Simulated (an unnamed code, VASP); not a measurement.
# InAsH2 (InAs wire along [110], 10 atoms a period, H-terminated) in two plane-wave programs

Aim: how closely do two programs agree when they are given the same cell, functional and k mesh? Of the first pair: The structure shown is the start of the unnamed-code relaxation below; VASP solves that cell, so the two are compared at the walk's first step.

Program: the unnamed code. Level of theory: plane waves, with VASP 6.6.1 beside it; PBE. Results are calculated unless marked as measured.

### 1. Starting point

The cell holds 20 atoms: 5 As, 10 H and 5 In. Cell: a = 16.460 Å, b = 16.272 Å, c = 4.377 Å, α = 90.0°, β = 90.0°, γ = 90.0°. Vacuum lies along a and b. The structure's axis is c.

### 2. The unnamed code: relaxation, PBE

The unnamed code runs on its default PAW (the set named soft_2) files.

The two programs are compared at the cell with which this relaxation starts, whose forces are those of its first step.

input.yaml

```yaml
crystal:
  lattice:
    - [16.46, 0.0, 0.0]
    - [0.0, 16.272, 0.0]
    - [0.0, 0.0, 4.3769909755]
  atoms:
    - { symbol: As, position: [0.260929096, 0.567253865, 0.0] }
    - { symbol: H, position: [0.292509686, 0.791065283, 0.0] }
    - { symbol: In, position: [0.354944892, 0.701748425, 0.0] }
    - { symbol: In, position: [0.354944892, 0.432759304, 0.0] }
    - { symbol: As, position: [0.636992279, 0.567253865, 0.0] }
    - { symbol: H, position: [0.691360014, 0.645029781, 0.0] }
    - { symbol: In, position: [0.731008075, 0.432759304, 0.0] }
    - { symbol: H, position: [0.206561361, 0.567253865, 0.289141492] }
    - { symbol: H, position: [0.79344328, 0.432759304, 0.332046358] }
    - { symbol: As, position: [0.448960688, 0.701748425, 0.5] }
    - { symbol: As, position: [0.448960688, 0.432759304, 0.5] }
    - { symbol: H, position: [0.480541278, 0.208947886, 0.5] }
    - { symbol: H, position: [0.503328423, 0.779524341, 0.5] }
    - { symbol: In, position: [0.542976483, 0.298264744, 0.5] }
    - { symbol: In, position: [0.542976483, 0.567253865, 0.5] }
    - { symbol: H, position: [0.79344328, 0.432759304, 0.667953642] }
    - { symbol: H, position: [0.206561361, 0.567253865, 0.710858508] }
    - { symbol: H, position: [0.292509686, 0.343442446, 0.0] }
    - { symbol: As, position: [0.636992279, 0.298264744, 0.0] }
    - { symbol: H, position: [0.691360014, 0.220488828, 0.0] }
kpoints:
  mp_grid: { grid: [1, 1, 19] }
scf:
  occupations: { method: fermi_dirac, width: 0.05 }
hamiltonian:
  xc: pbe
relax:
  cell: { fix: [a, b, alpha, beta, gamma] }
  max_steps: 45
  f_tol: 0.03
```

Started as:

```
$ dft run input.yaml --threads 4 --pin off --max-ram 16384MiB --backend cpu --events-out ev --progress --plain --runs-dir out
```

Numbers of over 12 decimals in the logs are rounded to 6 here.

The log of the run:

```text
Engine: dft, aarch64-unknown-linux-gnu
Pseudopotentials: kind: paw
Pseudopotential: As, paw, valence charge 15, recommended cutoff 420 eV (normal), As.paw
Pseudopotential: H, paw, valence charge 1, recommended cutoff 420 eV (normal), H.paw
Pseudopotential: In, paw, valence charge 13, recommended cutoff 420 eV (normal), In.paw
Functional definition: PBE
  parameter kappa = 0.804
  parameter beta = 0.066725
  exchange = pbe_x(kappa = kappa, mu = beta*pi^2/3)
  correlation = pbe_c(beta = beta)
Crystal: 20 atoms, lattice volume = 1172.321 Å³
Basis set: ecut = 420 eV, 22951 PW (Γ), exchange–correlation on 240×240×60 points (8 copies of the dense FFT grid, shifted against one another)
Bands: 95, of which v1, the nominal top of the filled ones, is band 75 counted from 1 (74 counted from 0)
Symmetry: 2 space group operations
Space group: Pm (ITA 6), of the structure as read, at distance tolerance 1.1e-4 Å
k-points: 10 of 19
Non-local potential: As, projectors of the file, l = 0: 2, l = 1: 2, l = 2: 3, l = 3: 1
Non-local potential: H, projectors of the file, l = 0: 2, l = 1: 1
Non-local potential: In, projectors of the file, l = 0: 2, l = 1: 2, l = 2: 2, l = 3: 2
PAW form: soft (Blöchl's): semilocal exchange-correlation on the pseudo side does not see the compensation charge
PAW one-centre angular grid: As, 590 points (default); XC on 64 Gauss nodes
PAW one-centre angular grid: H, 110 points (default); XC on 64 Gauss nodes
PAW one-centre angular grid: In, 590 points (default); XC on 64 Gauss nodes
Initial density: superposition of atomic densities (neutral atoms: chi_scale 0, normalization atom), corrected by the library's trained network
Initial wavefunctions: pseudopotential atomic-orbital guess
Functional: x = pbe(κ = 0.804, μ = 0.219515), c = pbe(β = 0.066725)
SCF iter   1: F=—  HF=-52425.806276 eV  |F-HF|=—  |Δ(HF+E_count)|=         —  Δρ=3.17e-3  dr2=7.60e-1  ethr=1.77e-3  ⟨swp⟩=6.8  Hψ=4164  notcnv=0  defer=39
preconditioner: auto → Resta (q_TF=auto, 1.937 Å⁻¹)  ε∞=1.7  [insulator: Δε(μ)=0.434 eV  Ē_g=13.212 eV  σ=0.050 eV  W_gap=0.97  n_scr=154 (ndim 8)  ℏωp=10.8 eV  f_vac=0.650  D(μ)=0.06/eV (n_scr^D=0)  ε∞_Penn≈1.7  vacuum switching on, ρ_ref=1.3e-2 e/Å³]
SCF iter   2: F=—  HF=-52425.915866 eV  |F-HF|=—  |Δ(HF+E_count)|=   1.10e-1  Δρ=4.77e-3  dr2=2.11e0  ethr=5.06e-4  ⟨swp⟩=3.0  Hψ=1358  notcnv=0  defer=130  recentre
SCF iter   3: F=—  HF=-52425.681440 eV  |F-HF|=—  |Δ(HF+E_count)|=   2.34e-1  Δρ=1.34e-3  dr2=1.49e-1  ethr=5.06e-4  ⟨swp⟩=3.0  Hψ=1264  notcnv=0  defer=123
SCF iter   4: F=—  HF=-52425.671823 eV  |F-HF|=—  |Δ(HF+E_count)|=   9.62e-3  Δρ=9.50e-4  dr2=4.80e-2  ethr=9.90e-5  ⟨swp⟩=2.2  Hψ=1139  notcnv=0  defer=118
SCF iter   5: F=—  HF=-52425.668592 eV  |F-HF|=—  |Δ(HF+E_count)|=   3.23e-3  Δρ=2.78e-4  dr2=2.78e-3  ethr=3.20e-5  ⟨swp⟩=1.7  Hψ=924  notcnv=0  defer=118
SCF iter   6: F=—  HF=-52425.668962 eV  |F-HF|=—  |Δ(HF+E_count)|=   3.70e-4  Δρ=7.87e-5  dr2=1.17e-4  ethr=1.85e-6  ⟨swp⟩=2.0  Hψ=961  notcnv=0  defer=118
SCF iter   7: F=—  HF=-52425.669072 eV  |F-HF|=—  |Δ(HF+E_count)|=   1.11e-4  Δρ=3.57e-5  dr2=4.07e-5  ethr=7.80e-8  ⟨swp⟩=2.0  Hψ=1029  notcnv=0  defer=118
SCF iter   8: F=—  HF=-52425.669048 eV  |F-HF|=—  |Δ(HF+E_count)|=   2.44e-5  Δρ=1.18e-5  dr2=2.37e-6  ethr=2.71e-8  ⟨swp⟩=2.0  Hψ=1088  notcnv=0  defer=118
SCF iter   9: F=—  HF=-52425.669050 eV  |F-HF|=—  |Δ(HF+E_count)|=   2.41e-6  Δρ=5.33e-6  dr2=1.25e-6  ethr=1.58e-9  ⟨swp⟩=2.0  Hψ=1079  notcnv=0  defer=118
SCF iter  10: F=-52425.669051 eV  HF=-52425.669051 eV  |F-HF|=4.72e-8  |Δ(HF+E_count)|=   4.46e-7  Δρ=1.57e-6  dr2=5.70e-8  ethr=6.67e-11  ⟨swp⟩=3.0  Hψ=2966  notcnv=0
SCF 1 converged in 10 iterations: F = -52425.669051 eV  dr2 = 5.70e-8
  greatest PAW one-centre occupation: 0.999 electrons in one spin orbital (limit 2), on the As atom at site 0 (counted from 0), in its partial waves of l = 2
relax step   1: F+E_penalty+E_count = -52425.66905063 eV  Δ(F+E_penalty+E_count) = +0.000e0 eV  max|allowed force component| = 1.178e0 eV/Å  Δτ_max = 0.0000 Å  P = -0.057 GPa  Ω = 1172.321 Å³  fix = [a, b, alpha, beta, gamma]  reactions: a -0.142, b -0.282 GPa; gamma +0.190 GPa/rad  (10 SCF iters, dr2 threshold 1.00e-7 eV, accepted)
[...]
relax step   8: F+E_penalty+E_count = -52426.53880581 eV  Δ(F+E_penalty+E_count) = -8.999e-4 eV  max|allowed force component| = 2.034e-2 eV/Å  Δτ_max = 0.0468 Å  P = -0.008 GPa  Ω = 1204.100 Å³  energy of the carried Pulay correction = -4.567e-3 eV  fix = [a, b, alpha, beta, gamma]  reactions: a -0.011, b -0.017 GPa; gamma +0.005 GPa/rad  (10 SCF iters, accepted)
[...]
relax step   9: F+E_penalty+E_count = -52426.54399756 eV  Δ(F+E_penalty+E_count) = -5.192e-3 eV  max|allowed force component| = 2.073e-2 eV/Å  Δτ_max = 0.0000 Å  P = -0.006 GPa  Ω = 1204.100 Å³  fix = [a, b, alpha, beta, gamma]  reactions: a -0.010, b -0.016 GPa; gamma +0.005 GPa/rad  stress off target by 9.59e-3 GPa on what of the cell is left free  SCF on the basis re-selected at this cell (its energy is not comparable with the rows above)  (7 SCF iters)
basis re-selected at this cell: Δ(F+E_penalty+E_count) = -5.192e-3 eV, ΔP = +0.003 GPa vs the last step (what re-selecting the basis moved, of the pressure what is left beyond the Pulay correction that the steps carried, after the strain that the cell walked since its last selection, with what the two solves' SCF thresholds leave and, on support functions, any second-order correction that the steps lacked; it is no measure of the basis error at this ecutwfc). The dense FFT grid was sized anew with the basis: this SCF ran on 120×120×32 points, the steps before it on 120×120×30, so part of this shift can come from that change (see relax.cell in the input reference). [rest of the remark cut]
SCF converged after 7 iterations
Free energy (F): -52426.543998 eV
Harris-Foulkes:  -52426.543998 eV  (|F-HF|=2.01e-9)
Internal energy: -52426.543572 eV  (E = F + TS)
E sigma→0 (E₀):  -52426.543785 eV
Entropy (-TS):   -0.000426 eV (-0.021 meV/atom)
Fermi energy:    -0.930888 eV
--- Per-component energies (eV) ---
  E_band       = -2950.515908
  E_kinetic    = 1854.808142
  E_local      = -64206.904827  (includes V_loc(G=0)·N_el)
  E_nonlocal   = -1501.554632
  E_hartree    = 31134.712690
  E_xc         = -1554.313962
  E_vxc        = -997.696991  (∫ρ·V_xc dr)
  E_paw        = -29958.903673  (= ΣΔE_a)
  E_vpaw       = -368.581805  (= ΣTr[D̂ρ^β])
  E_aug_tail   = -0.011235  (compensation charges beyond the density's cutoff)
  E_ewald      = 11805.623924
  E_smearing   = -0.000426  (= −TS)
  E_closure    = 0.000000  (closes the sum)
  Σ components = -52426.543998   (vs F -52426.543998, Δ=0.00e0)
--- Forces (eV/Å), atoms counted from 1 ---
  atom   1  As     0.00073648     0.00702630     0.00000000
  atom   2  H      0.00039106    -0.00066202     0.00000000
  atom   3  In    -0.00358859    -0.00984217     0.00000000
  atom   4  In    -0.00142794    -0.00242139     0.00000000
  atom   5  As    -0.00097757     0.02072526     0.00000000
  atom   6  H     -0.00981451    -0.01875162     0.00000000
  atom   7  In    -0.00316868    -0.00184465     0.00000000
  atom   8  H     -0.00027523    -0.00215622    -0.00350664
  atom   9  H     -0.00026840     0.00186794     0.00144808
  atom  10  As     0.00810124     0.01772659     0.00000000
  atom  11  As     0.00521990    -0.00629862     0.00000000
  atom  12  H      0.00431830     0.01146167     0.00000000
  atom  13  H     -0.00528607    -0.01045434     0.00000000
  atom  14  In    -0.00537310    -0.01073948     0.00000000
  atom  15  In     0.00572043    -0.00484111     0.00000000
  atom  16  H     -0.00026840     0.00186794    -0.00144808
  atom  17  H     -0.00027523    -0.00215622     0.00350664
  atom  18  H      0.00602589     0.00874050     0.00000000
  atom  19  As    -0.00311061    -0.00176662     0.00000000
  atom  20  H      0.00332134     0.00251807     0.00000000
  max |Σ_I F_I| component: 2.82e-7 eV/Å
--- Stress (GPa, compression-positive) ---
       -0.010188      -0.005029       0.000000
       -0.005029      -0.015988       0.000000
        0.000000       0.000000       0.009589
  P = ⅓ Tr σ = -0.0055 GPa (-0.055 kbar)
--- Relaxed structure (8 steps of the walk, 8 accepted, 1 SCFs on fresh bases) ---
  F+E_penalty+E_count = -52426.54399756 eV   max|allowed force component| = 2.073e-2 eV/Å   (the final SCF, on the basis selected at the relaxed cell)
  cell:  # Å, volume = 1204.1002 Å³
    - [16.46, 0, 0.0]
    - [0, 16.272, 0.0]
    - [0.0, 0.0, 4.495644]
  atoms:
    - { symbol: As, position: [0.281277, 0.569040, 0] }
    - { symbol: H, position: [0.291795, 0.803125, 0] }
    - { symbol: In, position: [0.355496, 0.718130, 0] }
    - { symbol: In, position: [0.354903, 0.415468, 0] }
    - { symbol: As, position: [0.627963, 0.552875, 0] }
    - { symbol: H, position: [0.665678, 0.638774, 0] }
    - { symbol: In, position: [0.750213, 0.435468, 0] }
    - { symbol: H, position: [0.218768, 0.572710, 0.249526] }
    - { symbol: H, position: [0.795691, 0.440616, 0.348744] }
    - { symbol: As, position: [0.442748, 0.693128, 0.5] }
    - { symbol: As, position: [0.444184, 0.424666, 0.5] }
    - { symbol: H, position: [0.490327, 0.200329, 0.5] }
    - { symbol: H, position: [0.501870, 0.765344, 0.5] }
    - { symbol: In, position: [0.544880, 0.292336, 0.5] }
    - { symbol: In, position: [0.538086, 0.557467, 0.5] }
    - { symbol: H, position: [0.795691, 0.440616, 0.651256] }
    - { symbol: H, position: [0.218768, 0.572710, 0.750474] }
    - { symbol: H, position: [0.277668, 0.342439, 0] }
    - { symbol: As, position: [0.633236, 0.316633, 0] }
    - { symbol: H, position: [0.682065, 0.236716, 0] }
```

The job ended after 4.5 min (4 threads of Arm Neoverse V1, shared host; peak memory 2.7 GiB).

(Part 1 of 3 ends here.)

[Lines on the potential files, build, host, timing and source positions are cut from VASP's logs without a mark.]

[Logs are printed without paths, hosts, clocks, repeated set-up lines and the standing remarks that a program may print on its own settings, such as how far it seeks lower states.]

[Hosts, paths, dates, database ids (printed as entryN), source tags and the programs' standing remarks are cut or masked in the printed files.]

[VASP runs that did not converge can be left out without a line of their own.]
